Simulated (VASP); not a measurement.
Input:

```xyz
1
Lattice="0.0000 1.7816 1.7816 1.7816 0.0000 1.7816 1.7816 1.7816 0.0000" Properties=species:S:1:pos:R:3 pbc="T T T"
Cu     0.0000     0.0000     0.0000
```

Calculation: PBEsol GGA, VASP's PBE PAW potentials (set 64) (plane waves; VASP). Numerical set-up: 480 eV cut-off, 16×16×16 Γ-centred mesh, first-order Methfessel-Paxton smearing of 0.10 eV, potentials Cu.

Each row applies one change to this cell, which was relaxed at other settings and keeps the small stress of the first row; at a fixed cut-off the stress holds a Pulay part, so it need not integrate to ΔE exactly. The small differences between σxx, σyy and σzz under uniaxial and biaxial strain also carry noise from the k-mesh, which at the smaller strains can be as large as the differences themselves, so they give no reliable C11 − C12. Stress is in GPa, positive when the cell is compressed.

| change | ΔE (meV/atom) | σxx | σyy | σzz | largest shear component, with its sign (GPa) | largest force (eV/Å) |
|---|---|---|---|---|---|---|
| none | 0.0 | 0.53 | 0.53 | 0.53 | 0.00 | 0.000 |
| isotropic strain of +1.5 % | ___ | ___ | ___ | ___ | ___ | ___ |
| biaxial strain of -4.0 % in the xy plane | 52.3 | 18.79 | 18.79 | 14.93 | 0.00 | 0.000 |
| isotropic strain of -3.0 % | 60.9 | 19.89 | 19.89 | 19.89 | 0.00 | 0.000 |
| biaxial strain of +3.0 % in the yz plane | ___ | ___ | ___ | ___ | ___ | ___ |
| uniaxial strain of -1.5 % along x | 2.8 | 3.76 | 2.95 | 2.95 | 0.00 | 0.000 |
| biaxial strain of +1.5 % in the xz plane | 3.3 | -4.26 | -3.81 | -4.26 | 0.00 | 0.000 |
| biaxial strain of -0.5 % in the yz plane | 1.3 | 1.98 | 2.42 | 2.42 | 0.00 | 0.000 |

### Question
Some entries are withheld; supply them.

### Answer

- isotropic strain of +1.5 %, ΔE (meV/atom): 8.3
- isotropic strain of +1.5 %, σxx: -6.24
- isotropic strain of +1.5 %, σyy: -6.24
- isotropic strain of +1.5 %, σzz: -6.24
- isotropic strain of +1.5 %, largest shear component, with its sign (GPa): 0.00
- isotropic strain of +1.5 %, largest force (eV/Å): 0.000
- biaxial strain of +3.0 % in the yz plane, ΔE (meV/atom): 16.1
- biaxial strain of +3.0 % in the yz plane, σxx: -7.28
- biaxial strain of +3.0 % in the yz plane, σyy: -8.42
- biaxial strain of +3.0 % in the yz plane, σzz: -8.42
- biaxial strain of +3.0 % in the yz plane, largest shear component, with its sign (GPa): 0.00
- biaxial strain of +3.0 % in the yz plane, largest force (eV/Å): 0.000

Failed runs are left out, and for metals the shear rows, which the mesh's noise covers.

The compound is Cu in the fcc structure.
